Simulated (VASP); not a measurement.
These are PBE GGA with D4 dispersion, VASP's PBE PAW potentials (set 64) (plane waves; VASP 6.6.1) values and carry that method's errors.

A VASP calculation is set up with these files.

### KPOINTS
```
Automatic mesh
0
Gamma
10 10 6
0 0 0
```

INCAR:
```
SYSTEM = TiS2
PREC = Accurate; ENCUT = 520; LREAL = F
LASPH = T
EDIFF = 1E-7; NELM = 100; ALGO = Normal
LMAXMIX = 4
ISMEAR = 1; SIGMA = 0.1
GGA = PE; IVDW = 13
IBRION = 2; NSW = 30; ISIF = 4
EDIFFG = -0.01
LWAVE = F; LCHARG = F
```

File POSCAR:
```
TiS2
1
    1.7197031855    -2.9786136592     0.0000000000
    1.7197031855     2.9786136592     0.0000000000
    0.0000000000     0.0000000000     5.7914037489
Ti S
1 2
Direct
  0.0000000000   1.0000000000   0.0000000000
  0.3333330000   0.6666670000   0.2512270575
  0.6666670000   0.3333330000   0.7487729425
```

POTCAR, in this order: Ti_sv S (PBE.64 set). Program: vasp_std.

What will the output report for the number of irreducible k-points (NKPTS), largest plane-wave count, number of space-group operations, FFT grid (NGX, NGY, NGZ)?

| Property | Result |
|---|---|
| number of irreducible k-points (NKPTS) | 72 |
| largest plane-wave count | 1629 |
| number of space-group operations | 12 |
| FFT grid (NGX, NGY, NGZ) | 28 × 28 × 48 |

The compound is TiS2 in the 1T layered structure. This cell is one point of a volume scan, at 1.06 of the reference volume. Symmetry was kept, so distortions that lower it aren't found.
